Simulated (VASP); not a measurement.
# TmSe2 (Fm-3m) in VASP: single point with PBEsol

Aim: the single point of TmSe2 with PBEsol.

All numbers are computed with VASP 6.6.1; they aren't measurements. Logs are shortened: lines on timing, memory, paths and dates and some standing lists are left out, and cuts for length are marked.

## Step 1: The cell of the first run

Symmetry: Fm-3m, No. 225, cubic system. The conventional cell has a = 6.685 Å, b = 6.685 Å, c = 6.685 Å, α = 90.00°, β = 90.00°, γ = 90.00°. Tm (site symmetry m-3m) has 8 Se at 2.89 Å within 3.8 Å. Se (site symmetry -43m) has 4 Tm at 2.89 Å and 6 Se at 3.34 Å within 3.8 Å.

## Step 2: Single point, PBEsol, collinear spin, ferromagnetic start

INCAR

```
PREC = Accurate ; ENCUT = 520
EDIFF = 1E-7 ; ISMEAR = 0
SIGMA = 0.05 ; LREAL = False
LASPH = True ; NELM = 150
ALGO = Normal ; ISIF = 2
LWAVE = False ; LCHARG = False
ISPIN = 2 ; MAGMOM = 1.61 0 0
LORBIT = 11 ; LMAXMIX = 6
GGA = PS ; NBANDS = 28
```

KPOINTS

```
regular mesh
0
Gamma
  8 8 8
```

POSCAR

```
TmSe2
1.0
    0.0000000000      3.3425559825      3.3425559825
    3.3425559825      0.0000000000      3.3425559825
    3.3425559825      3.3425559825      0.0000000000
Tm Se
1 2
Direct
    0.0000000000      0.0000000000      0.0000000000
    0.2500000000      0.2500000000      0.2500000000
    0.7500000000      0.7500000000      0.7500000000
```

Potentials or basis: VASP PAW PBE potentials, release 64 (Tm, Se).

Command:

```
$ cat potpaw_PBE.64/Tm/POTCAR potpaw_PBE.64/Se/POTCAR > POTCAR
$ mpirun -np 1 vasp_std > vasp.out
```

OUTCAR:

```text
PREC = Accurate
   ENCUT = 520
   EDIFF = 1E-7
   ISMEAR = 0
   LREAL = False
   LASPH = True
   NELM = 150
   ISIF = 2
   ISPIN = 2
   LORBIT = 11
   GGA = PS

 ion  position               nearest neighbor table
   1  0.000  0.000  0.000-   3 2.89   3 2.89   3 2.89   2 2.89   3 2.89   2 2.89   2 2.89   2 2.89

   2  0.250  0.250  0.250-   1 2.89   1 2.89   1 2.89   1 2.89
   3  0.750  0.750  0.750-   1 2.89   1 2.89   1 2.89   1 2.89

  LATTYP: Found a face centered cubic cell.
 ALAT       =     6.6851119650

  Lattice vectors:

 A1 = (   0.0000000000,   3.3425559825,   3.3425559825)
 A2 = (   3.3425559825,   0.0000000000,   3.3425559825)
 A3 = (   3.3425559825,   3.3425559825,   0.0000000000)

Analysis of symmetry for initial positions (statically):
=====================================================================
 Subroutine PRICEL returns:
 Original cell was already a primitive cell.

 Routine SETGRP: Setting up the symmetry group for a
 face centered cubic supercell.

 Subroutine GETGRP returns: Found 48 space group operations
 (whereof 48 operations were pure point group operations)
 out of a pool of 48 trial point group operations.

The static configuration has the point symmetry O_h .

Analysis of symmetry for dynamics (positions and initial velocities):
=====================================================================
 Subroutine PRICEL returns:
 Original cell was already a primitive cell.

 Routine SETGRP: Setting up the symmetry group for a
 face centered cubic supercell.

 Subroutine GETGRP returns: Found 48 space group operations
 (whereof 48 operations were pure point group operations)
 out of a pool of 48 trial point group operations.

The dynamic configuration has the point symmetry O_h .

Analysis of structural, dynamic, and magnetic symmetry:
=====================================================================
 Subroutine PRICEL returns:
 Original cell was already a primitive cell.

 Routine SETGRP: Setting up the symmetry group for a
 face centered cubic supercell.

 Subroutine GETGRP returns: Found 48 space group operations
 (whereof 48 operations were pure point group operations)
 out of a pool of 48 trial point group operations.

The overall configuration has the point symmetry O_h .

 Subroutine INISYM returns: Found 48 space group operations
 (whereof 48 operations are pure point group operations),
 and found     1 'primitive' translations

----------------------------------------------------------------------------------------

                                     Primitive cell

  volume of cell :      74.6906

  direct lattice vectors                    reciprocal lattice vectors
     0.000000000  3.342555982  3.342555982    -0.149586126  0.149586126  0.149586126
     3.342555982  0.000000000  3.342555982     0.149586126 -0.149586126  0.149586126
     3.342555982  3.342555982  0.000000000     0.149586126  0.149586126 -0.149586126

  length of vectors
     4.727088003  4.727088003  4.727088003     0.259090770  0.259090770  0.259090770

  position of ions in fractional coordinates (direct lattice)
     0.000000000  0.000000000  0.000000000
     0.250000000  0.250000000  0.250000000
     0.750000000  0.750000000  0.750000000

  ion indices of the primitive-cell ions
   primitive index   ion index
                 1           1
                 2           2
                 3           3

----------------------------------------------------------------------------------------

 KPOINTS: regular mesh

Automatic generation of k-mesh.
 Grid dimensions read from file:
 generate k-points for:    8    8    8

 Generating k-lattice:

  Cartesian coordinates                     Fractional coordinates (reciprocal lattice)
    -0.018698266  0.018698266  0.018698266     0.125000000  0.000000000  0.000000000
     0.018698266 -0.018698266  0.018698266     0.000000000  0.125000000  0.000000000
     0.018698266  0.018698266 -0.018698266     0.000000000  0.000000000  0.125000000

  Length of vectors
     0.032386346  0.032386346  0.032386346

  Shift w.r.t. Gamma in fractional coordinates (k-lattice)
     0.000000000  0.000000000  0.000000000

 Subroutine IBZKPT returns following result:
 ===========================================

 Found     29 irreducible k-points:

 Following reciprocal coordinates:
            Coordinates               Weight
  0.000000  0.000000  0.000000      1.000000
  0.125000  0.000000  0.000000      8.000000
  0.250000  0.000000  0.000000      8.000000
  0.375000  0.000000  0.000000      8.000000
  0.500000  0.000000  0.000000      4.000000
  0.125000  0.125000  0.000000      6.000000
[... 16 lines left out ...]
  0.500000  0.250000  0.125000     48.000000
 -0.375000  0.250000  0.125000     24.000000
 [... further k-points ...]
   k-points           NKPTS =     29   k-points in BZ     NKDIM =     29   number of bands    NBANDS=     28
   number of dos      NEDOS =    301   number of ions     NIONS =      3
   total plane-waves  NPLWV =  46656
   dimension x,y,z NGX =    36 NGY =   36 NGZ =   36
   dimension x,y,z NGXF=    72 NGYF=   72 NGZF=   72
   ions per type =               1   2
   NGX,Y,Z   is equivalent  to a cutoff of  12.66, 12.66, 12.66 a.u.
   NGXF,Y,Z  is equivalent  to a cutoff of  25.32, 25.32, 25.32 a.u.
 SYSTEM =  unknown system
   PREC   = accura    normal or accurate (medium, high low for compatibility)
   ISTART =      0    job   : 0-new  1-cont  2-samecut
   ICHARG =      2    charge: 1-file 2-atom 10-const
   ISPIN  =      2    spin polarized calculation?
   LNONCOLLINEAR =      F non collinear calculations
   LSORBIT =      F    spin-orbit coupling
   LASPH  =      T    aspherical Exc in radial PAW
   ENCUT  =  520.0 eV  38.22 Ry    6.18 a.u.   8.79  8.79  8.79*2*pi/ulx,y,z
   NELM   =    150;   NELMIN=  2; NELMDL= -5     # of ELM steps
   EDIFF  = 0.1E-06   stopping-criterion for ELM
   LREAL  =      F    real-space projection
   EDIFFG = 0.1E-05   stopping-criterion for IOM
   NSW    =      0    number of steps for IOM
   IBRION =     -1    ionic relax: 0-MD 1-quasi-New 2-CG
   NFREE  =      0    steps in history (QN), initial steepest desc. (CG)
   ISIF   =      2    stress and relaxation
   ISYM   =      2    0-nonsym 1-usesym 2-fastsym
   POTIM  = 0.5000    time-step for ionic-motion
   TEBEG  =    0.0;   TEEND  =   0.0 temperature during run
   PSTRESS=    0.0 pullay stress
   NELECT =      35.0000    total number of electrons
   NUPDOWN=      -1.0000    fix difference up-down
   EMIN   =  10.00;   EMAX   =-10.00  energy-range for DOS
   EFERMI =   0.00;   METHOD = LEGACY
   ISMEAR =     0;   SIGMA  =   0.05  broadening in eV -4-tet -1-fermi 0-gaus
   EFERMI_NEDOS =   21; number of points for ismear=-14 and -15
   IALGO  =     38    algorithm
   IMIX   =      4    mixing-type and parameters
     AMIX     =   0.40;   BMIX     =  1.00
     AMIX_MAG =   1.60;   BMIX_MAG =  1.00
  volume/ion in A,a.u.               =      24.90       168.01
  Fermi-wavevector in a.u.,A,eV,Ry     =   1.271576  2.402929 21.999319  1.616904
  Thomas-Fermi vector in A             =   2.404501
   LORBIT       =     11    0 simple, 1 ext, 2 COOP (PROOUT), +10 PAW based schemes
   GGA     = PS    functional components
   LHFCALC =     F    Hartree Fock is set to
   AEXX    =    0.0000 exact exchange contribution
   IVDW    =     0    specifies the selected vdW correction
   LEPSILON=     F    determine dielectric tensor
   LRPA    =     F    only Hartree local field effects (RPA)
 spin polarized calculation
 Gauss-broadening in eV      SIGMA  =   0.05
  energy-cutoff  :      520.00
  volume of cell :       74.69
 maximum number of plane-waves:      2044
   NGX = 17   NGY = 17   NGZ = 17

 number of electron      35.0000006 magnetization       1.4674099

 Free energy of the ion-electron system (eV)
  ---------------------------------------------------
  ext. energy  EPLUGINS =         0.00000000
  ---------------------------------------------------
  free energy    TOTEN  =       -15.60423491 eV

  energy without entropy =      -15.58824812  energy(sigma->0) =      -15.59624151

 E-fermi :   2.5957     XC(G=0): -10.0343

 val. band max:        2.5940200180   @ k =   0.5000   0.1250   0.0000
 cond. band min:       2.5979266357   @ k =   0.5000   0.0000   0.0000
 fundamental gap:      0.0039066177
 Fermi energy:         2.5956923896

 spin component 1

 k-point     1 :       0.0000    0.0000    0.0000
  band No.  band energies     occupation
      1     -47.4843      1.00000
      2     -20.6065      1.00000
      3     -20.6065      1.00000
      4     -20.6065      1.00000
      5     -10.8136      1.00000
      6      -8.2962      1.00000
[... 20 lines left out ...]
     27      10.8631      0.00000
     28      10.8631      0.00000
[... 683 lines left out ...]
 k-point    24 :      -0.3750    0.2500    0.1250
  band No.  band energies     occupation
      1     -47.4835      1.00000
      2     -20.6658      1.00000
      3     -20.6342      1.00000
      4     -20.6190      1.00000
      5      -9.5688      1.00000
      6      -9.3854      1.00000
[... 20 lines left out ...]
     27      12.7549      0.00000
     28      12.8925      0.00000

 [... further k-points ...]

 spin component 2

 k-point     1 :       0.0000    0.0000    0.0000
  band No.  band energies     occupation
      1     -46.8556      1.00000
      2     -20.1749      1.00000
      3     -20.1749      1.00000
      4     -20.1749      1.00000
      5     -10.8104      1.00000
      6      -8.2985      1.00000
[... 20 lines left out ...]
     27      11.0282      0.00000
     28      11.0282      0.00000
[... 683 lines left out ...]
 k-point    24 :      -0.3750    0.2500    0.1250
  band No.  band energies     occupation
      1     -46.8546      1.00000
      2     -20.2402      1.00000
      3     -20.2053      1.00000
      4     -20.1885      1.00000
      5      -9.5657      1.00000
      6      -9.3763      1.00000
[... 20 lines left out ...]
     27      12.8221      0.00000
     28      12.9326      0.00000

 [... further k-points ...]
[... 5 lines left out ...]
  --------------------------------------------------------------------------------------
  -------------------------------------------------------------------------------------
  Total       -0.0740392     -0.0740392     -0.0740392     -0.0000000     -0.0000000      0.0000000
  in kB       -1.5882033     -1.5882033     -1.5882033     -0.0000000     -0.0000000      0.0000000
  external PRESSURE =      -1.5882033 kB  Pullay stress =       0.0000000 kB

 VOLUME and BASIS-vectors are now :
 -----------------------------------------------------------------------------
  energy-cutoff  :      520.00
  volume of cell :       74.69
      direct lattice vectors                 reciprocal lattice vectors
     0.000000000  3.342555982  3.342555982    -0.149586126  0.149586126  0.149586126
     3.342555982  0.000000000  3.342555982     0.149586126 -0.149586126  0.149586126
     3.342555982  3.342555982  0.000000000     0.149586126  0.149586126 -0.149586126

 POSITION                                       TOTAL-FORCE (eV/Angst)
 -----------------------------------------------------------------------------------
      0.00000      0.00000      0.00000         0.000000      0.000000     -0.000000
      1.67128      1.67128      1.67128         0.000000      0.000000     -0.000000
      5.01383      5.01383      5.01383        -0.000000     -0.000000      0.000000
 -----------------------------------------------------------------------------------
    total drift:                               -0.000000      0.000000      0.000000

  FREE ENERGIE OF THE ION-ELECTRON SYSTEM (eV)
  ---------------------------------------------------
  free  energy   TOTEN  =       -15.6042349076 eV

  energy  without entropy=      -15.5882481189  energy(sigma->0) =      -15.59624151

 total charge

# of ion       s       p       d       f       tot
--------------------------------------------------
    1        2.122   5.981   0.486  12.389  20.978
    2        1.473   2.329   0.023   0.000   3.825
    3        1.473   2.329   0.023   0.000   3.825
--------------------------------------------------
tot          5.068  10.639   0.531  12.389  28.628

 magnetization (x)

# of ion       s       p       d       f       tot
--------------------------------------------------
    1        0.003  -0.012   0.014   1.444   1.448
    2        0.002  -0.005   0.000   0.000  -0.003
    3        0.002  -0.005   0.000   0.000  -0.003
--------------------------------------------------
tot          0.007  -0.023   0.014   1.444   1.442
```

It took 4.8 min on 1 thread of Intel Xeon Platinum 8259CL at 2.50GHz (Skylake/Cascade Lake), shared host; peak memory 0.31 GiB.

Results:

| Property | Result |
| --- | --- |
| Free energy | -15.6042 eV |
| Pressure | -0.2 GPa |
| Net moment | 1.47 μB per cell |
| Site moments | Tm +1.45; Se -0.00 μB |
| Valence electrons inside the program's atomic spheres | Tm 20.98; Se 3.83 |

Caveat: the magnetic or orbital state may not be the lowest; the PAW data sets were made with another functional, which shifts forces and pressure a little; spin-orbit coupling is left out, which moves the levels of the heavy elements; semilocal functionals describe open f shells poorly, which spoils levels, moments and volumes. With open d or f shells a metallic result of PBEsol can be an artefact of self-interaction; +U or a hybrid may open a gap.
